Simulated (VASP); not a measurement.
VASP runs on Tm (hcp) share one base input (PBE GGA, plane waves, VASP's PBE PAW potentials (set 64)) and change the settings named in each case.

### POSCAR
```
Tm
1
    1.7700000000    -3.0657300000     0.0000000000
    1.7700000000     3.0657300000     0.0000000000
    0.0000000000     0.0000000000     5.5500000000
Tm
2
Direct
  0.3333330000   0.6666670000   0.2500000000
  0.6666670000   0.3333330000   0.7500000000
```

INCAR:
```
! general
SYSTEM =Tm
PREC   =Accurate
ENCUT  =550
LREAL  =.False.
LASPH  =.True.

! electronic loop
EDIFF  =1E-7   ! SCF stop (eV)
NELM   =100
ALGO   =Normal   ! blocked Davidson
LMAXMIX=6

! smearing
ISMEAR =1
SIGMA  =0.1

! functional
GGA    =PE   ! PBE

! ions
ISIF   =2   ! forces and stress, cell fixed

! output
LWAVE  =.False.
LCHARG =.False.
```

**KPOINTS**
```
Automatic
0
Gamma
 10 10 6
```

POTCAR, in this order: Tm_3 (PBE.64 set). Program: vasp_std.

```
change                     electronic steps
-------------------------  ----------------
base run                                 13
NBANDS = 10, NEDOS = 601                 14
NBANDS = 11, NEDOS = 601                 15
NBANDS = 13, NEDOS = 601                 13
NBANDS = 17, NEDOS = 601                 13
NBANDS = 25, NEDOS = 601                 13
NBANDS = 41, NEDOS = 601                 12
NBANDS = 73, NEDOS = 601                 11
NBANDS = 137, NEDOS = 601                12
```
 The 4f electrons are frozen in the core of the lanthanide potential, so the 4f levels and their magnetism are missing.

The crystal is elemental Tm in the hcp structure. The cell was not relaxed at this level.
